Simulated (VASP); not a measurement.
These are LDA (Ceperley-Alder, Perdew-Zunger), VASP's LDA PAW potentials (set 64) (plane waves; VASP) values and carry that method's errors.

VASP input:

KPOINTS:
```
Automatic mesh
0
G
17 17 17
0 0 0
```

INCAR:
```
! general
SYSTEM  = V
PREC    = Accurate
ENCUT   = 500   ! plane-wave cut-off (eV)
LREAL   = .FALSE.
LASPH   = .TRUE.

! electronic loop
EDIFF   = 1E-6   ! SCF stop (eV)
NELM    = 100   ! most electronic steps
ALGO    = Normal   ! blocked Davidson
LMAXMIX = 4   ! l cut-off of mixed one-centre charges

! smearing
ISMEAR  = 1
SIGMA   = 0.1   ! width (eV)

! ions
IBRION  = 2   ! conjugate gradients
NSW     = 40
ISIF    = 3
EDIFFG  = -0.02
PSTRESS = 50

! output
LWAVE   = .FALSE.
LCHARG  = .FALSE.
```

**POSCAR**
```
V
1.0
 -1.4639420786   1.4639420786   1.4639420786
  1.4639420786  -1.4639420786   1.4639420786
  1.4639420786   1.4639420786  -1.4639420786
V
1
Cartesian
  0.0000000000   0.0000000000   0.0000000000
```

POTCAR, in this order: V_sv (LDA.64 set). Program: vasp_std.

Task: What will the output report for the number of irreducible k-points (NKPTS), largest plane-wave count, number of space-group operations, FFT grid (NGX, NGY, NGZ)?

Result: 
| Item | Value |
|---|---|
| number of irreducible k-points (NKPTS) | 165 |
| largest plane-wave count | 330 |
| number of space-group operations | 48 |
| FFT grid (NGX, NGY, NGZ) | 18 × 18 × 18 |

The compound is V in the bcc structure. This run relaxes it under an external pressure of 5 GPa. Symmetry was kept, so distortions that lower it aren't found. The run is not spin-polarised, so no magnetic state was tried.
